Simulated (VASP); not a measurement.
# BaRhO3 (Pm-3m) in VASP: relaxation of cell and atoms with r2SCAN

Aim: the relaxation of cell and atoms of BaRhO3 with r2SCAN.

Program: VASP 6.6.1. These are calculated values, not measurements. Logs are shortened: lines on timing, memory, paths and dates and some standing lists are left out, and cuts for length are marked.

## 1. The cell of the first run

It takes space group Pm-3m (No. 221, cubic). Conventional cell: a = 3.842 Å, b = 3.842 Å, c = 3.842 Å, α = 90.00°, β = 90.00°, γ = 90.00°. Within 2.5 Å of Rh (site symmetry m-3m) lie 6 O at 1.92 Å. O (site symmetry 4/mmm) has 2 Rh at 1.92 Å within 2.5 Å. Within 3.6 Å of Ba (site symmetry m-3m) lie 12 O at 2.72 Å and 8 Rh at 3.33 Å.

## 2. Relaxation of cell and atoms, r2SCAN, collinear spin, ferromagnetic start

POSCAR reads:

```
BaRhO3
1.0
    3.8422821400      0.0000000000      0.0000000000
    0.0000000000      3.8422821400      0.0000000000
    0.0000000000      0.0000000000      3.8422821400
Rh O Ba
1 3 1
Direct
    0.0000000000      0.0000000000      0.0000000000
    0.5000000000      0.0000000000      0.0000000000
    0.0000000000      0.5000000000      0.0000000000
    0.0000000000      0.0000000000      0.5000000000
    0.5000000000      0.5000000000      0.5000000000
```

INCAR.step1 reads:

```
SYSTEM = BaRhO3
ALGO = Normal
EDIFF = 1E-4
ENCUT = 600
GGA = PE
ISMEAR = -1
ISPIN = 2
LASPH = .True.
LCHARG = .False.
LMAXMIX = 4
LREAL = .False.
LWAVE = .True.
MAGMOM = 1 0 0 0 0
NELM = 150
PREC = Accurate
SIGMA = 0.0346
```

INCAR.step2 reads:

```
SYSTEM = BaRhO3
ALGO = Normal
EDIFF = 1E-7
EDIFFG = -0.03
ENCUT = 600
IBRION = 2
ISIF = 3
ISMEAR = -1
ISPIN = 2
ISTART = 1
LASPH = .True.
LCHARG = .False.
LMAXMIX = 4
LMIXTAU = .True.
LORBIT = 11
LREAL = .False.
LWAVE = .False.
MAGMOM = 1 0 0 0 0
METAGGA = R2SCAN
NELM = 150
NSW = 60
PREC = Accurate
SIGMA = 0.0346
```

KPOINTS reads:

```
k-points
0
Gamma
  6 6 6
  0 0 0
```

Potentials or basis: VASP PAW PBE potentials, release 64 (Rh_pv, O, Ba_sv).

On the command line:

```sh
$ cat potpaw_PBE.64/Rh_pv/POTCAR potpaw_PBE.64/O/POTCAR potpaw_PBE.64/Ba_sv/POTCAR > POTCAR
$ cp INCAR.step1 INCAR
$ mpirun -np 1 vasp_std > vasp.out
$ cp INCAR.step2 INCAR
$ mpirun -np 1 vasp_std > vasp.out
```

OUTCAR:

```text
SYSTEM = BaRhO3
   EDIFF = 1E-7
   EDIFFG = -0.03
   ENCUT = 600
   IBRION = 2
   ISIF = 3
   ISMEAR = -1
   ISPIN = 2
   ISTART = 1
   LASPH = .True.
   LORBIT = 11
   LREAL = .False.
   METAGGA = R2SCAN
   NELM = 150
   NSW = 60
   PREC = Accurate

 ion  position               nearest neighbor table
   1  0.000  0.000  0.000-   2 1.92   3 1.92   4 1.92   4 1.92   3 1.92   2 1.92   5 3.33   5 3.33
                             5 3.33   5 3.33   5 3.33   5 3.33   5 3.33   5 3.33
   2  0.500  0.000  0.000-   1 1.92   1 1.92   5 2.72   5 2.72   5 2.72   5 2.72
   3  0.000  0.500  0.000-   1 1.92   1 1.92   5 2.72   5 2.72   5 2.72   5 2.72
   4  0.000  0.000  0.500-   1 1.92   1 1.92   5 2.72   5 2.72   5 2.72   5 2.72
   5  0.500  0.500  0.500-   2 2.72   3 2.72   4 2.72   2 2.72   3 2.72   2 2.72   4 2.72   2 2.72
                             3 2.72   4 2.72   3 2.72   4 2.72   1 3.33   1 3.33   1 3.33   1 3.33

  LATTYP: Found a simple cubic cell.
 ALAT       =     3.8422821400

  Lattice vectors:

 A1 = (   3.8422821400,   0.0000000000,   0.0000000000)
 A2 = (   0.0000000000,   3.8422821400,   0.0000000000)
 A3 = (   0.0000000000,   0.0000000000,   3.8422821400)

Analysis of symmetry for initial positions (statically):
=====================================================================
 Subroutine PRICEL returns:
 Original cell was already a primitive cell.

 Routine SETGRP: Setting up the symmetry group for a
 simple cubic supercell.

 Subroutine GETGRP returns: Found 48 space group operations
 (whereof 48 operations were pure point group operations)
 out of a pool of 48 trial point group operations.

The static configuration has the point symmetry O_h .

Analysis of symmetry for dynamics (positions and initial velocities):
=====================================================================
 Subroutine PRICEL returns:
 Original cell was already a primitive cell.

 Routine SETGRP: Setting up the symmetry group for a
 simple cubic supercell.

 Subroutine GETGRP returns: Found 48 space group operations
 (whereof 48 operations were pure point group operations)
 out of a pool of 48 trial point group operations.

The dynamic configuration has the point symmetry O_h .

Analysis of structural, dynamic, and magnetic symmetry:
=====================================================================
 Subroutine PRICEL returns:
 Original cell was already a primitive cell.

 Routine SETGRP: Setting up the symmetry group for a
[... 124 lines left out ...]
   IALGO  =     38    algorithm
   IMIX   =      4    mixing-type and parameters
     AMIX     =   0.40;   BMIX     =  1.00
     AMIX_MAG =   1.60;   BMIX_MAG =  1.00
  volume/ion in A,a.u.               =      11.34        76.56
  Fermi-wavevector in a.u.,A,eV,Ry     =   1.492709  2.820810 30.316219  2.228179
  Thomas-Fermi vector in A             =   2.605202
   LORBIT       =     11    0 simple, 1 ext, 2 COOP (PROOUT), +10 PAW based schemes
   METAGGA = R2SCAN    functional components
   LHFCALC =     F    Hartree Fock is set to
   AEXX    =    0.0000 exact exchange contribution
   IVDW    =     0    specifies the selected vdW correction
   LEPSILON=     F    determine dielectric tensor
   LRPA    =     F    only Hartree local field effects (RPA)
 conjugate gradient relaxation of ions
 spin polarized calculation
  energy-cutoff  :      600.00
  volume of cell :       56.72
 maximum number of plane-waves:      1924
 NGX is ok and might be reduce to    32
   NGX = 15   NGY = 15   NGZ = 15

--------------------------------------- Ionic step        1  -------------------------------------------

 number of electron      43.0000003 magnetization       0.8271379

 Free energy of the ion-electron system (eV)
  ---------------------------------------------------
  ext. energy  EPLUGINS =         0.00000000
  ---------------------------------------------------
  free energy    TOTEN  =       -76.42603415 eV

  energy without entropy =      -76.41608679  energy(sigma->0) =      -76.42106047

------------------------ aborting loop because EDIFF is reached ----------------------------------------

  FORCE on cell =-STRESS in cart. coord.  units (eV):
  Direction    XX          YY          ZZ          XY          YZ          ZX
  --------------------------------------------------------------------------------------
  -------------------------------------------------------------------------------------
  Total       11.7535063     11.7535063     11.7535063     -0.0000000     -0.0000000      0.0000000
  in kB      331.9787391    331.9787391    331.9787391     -0.0000000     -0.0000000      0.0000000
  external PRESSURE =     331.9787391 kB  Pullay stress =       0.0000000 kB
[... 104 lines left out ...]
--------------------------------------- Ionic step        4  -------------------------------------------

 number of electron      43.0000010 magnetization       1.5994072

 Free energy of the ion-electron system (eV)
  ---------------------------------------------------
  ext. energy  EPLUGINS =         0.00000000
  ---------------------------------------------------
  free energy    TOTEN  =       -77.25137437 eV

  energy without entropy =      -77.23976497  energy(sigma->0) =      -77.24556967

 E-fermi :   4.6710     XC(G=0): -12.1006

 val. band max:        4.6544149392   @ k =   0.5000   0.3333   0.1667
 cond. band min:       4.6791715278   @ k =   0.3333   0.3333   0.1667
 fundamental gap:      0.0247565886
 Fermi energy:         4.6709600732

 spin component 1

 k-point     1 :       0.0000    0.0000    0.0000
  band No.  band energies     occupation
      1     -45.0335      1.00000
      2     -45.0335      1.00000
      3     -45.0335      1.00000
      4     -21.9659      1.00000
      5     -14.8301      1.00000
      6     -14.2351      1.00000
[... 569 lines left out ...]
     25      10.7470      0.00000
     26      10.7470      0.00000
 Fermi energy:         4.6709600732

 spin component 2

 k-point     1 :       0.0000    0.0000    0.0000
  band No.  band energies     occupation
      1     -43.9024      1.00000
      2     -43.9024      1.00000
      3     -43.9024      1.00000
      4     -21.9489      1.00000
      5     -14.5299      1.00000
      6     -13.8842      1.00000
[... 601 lines left out ...]
  FREE ENERGIE OF THE ION-ELECTRON SYSTEM (eV)
  ---------------------------------------------------
  free  energy   TOTEN  =       -77.2513743691 eV

  energy  without entropy=      -77.2397649739  energy(sigma->0) =      -77.24556967

 reached required accuracy - stopping structural energy minimisation

 total charge

# of ion       s       p       d       tot
------------------------------------------
    1        0.344   6.333   6.814  13.491
    2        1.566   3.433   0.000   4.999
    3        1.566   3.433   0.000   4.999
    4        1.566   3.433   0.000   4.999
    5        2.014   5.656   0.278   7.947
--------------------------------------------------
tot          7.055  22.289   7.092  36.435

 magnetization (x)

# of ion       s       p       d       tot
------------------------------------------
    1       -0.001   0.001   1.017   1.016
    2        0.007   0.153   0.000   0.160
    3        0.007   0.153   0.000   0.160
    4        0.007   0.153   0.000   0.160
    5        0.001   0.010  -0.000   0.010
--------------------------------------------------
tot          0.021   0.468   1.017   1.506
```

It took 14 min on 1 thread of Oxide Virtual Turin-like, shared host; peak memory 0.24 GiB.

Results:

```
Free energy                                           : -77.2514 eV
Relaxed volume                                        : 13.20 Å³/atom
Relaxed cell                                          : a = 4.041 Å, b = 4.041 Å, c = 4.041 Å, α = 90.00°, β = 90.00°, γ = 90.00°
Space group after relaxing (to 0.1 Å)                 : Pm-3m (No. 221)
Energy gained by relaxing                             : 165.1 meV/atom
Ionic steps                                           : 4
Pressure after relaxing                               : -0.1 GPa
Net moment                                            : 1.60 μB per cell
Site moments                                          : Rh +1.02; O +0.16; Ba +0.01 μB
Valence electrons inside the program's atomic spheres : Rh 13.49; O 5.00; Ba 7.95
```

The path:
```
step  energy change (eV)  largest force (eV/Å)  pressure (GPa)  volume (Å³)
   1              0.0000                0.0000           33.20        56.72
   2             -0.0097                0.0000          -18.40        78.29
   3             -0.8246                0.0000           -0.78        66.27
   4             -0.8253                0.0000           -0.11        66.00
```

Final structure:
```yaml
crystal:
  lattice:
    - [4.04122, 0.00000, 0.00000]
    - [0.00000, 4.04122, 0.00000]
    - [0.00000, 0.00000, 4.04122]
  atoms:
    - { symbol: Rh, position: [0.00000, 0.00000, 0.00000] }
    - { symbol: O, position: [0.50000, 0.00000, 0.00000] }
    - { symbol: O, position: [0.00000, 0.50000, 0.00000] }
    - { symbol: O, position: [0.00000, 0.00000, 0.50000] }
    - { symbol: Ba, position: [0.50000, 0.50000, 0.50000] }
```

Caveat: the volume moved by over 15 % at a fixed basis, so the end points are rough; the PAW data sets were made with another functional, which shifts forces and pressure a little; spin-orbit coupling is left out, which moves the levels of the heavy elements.
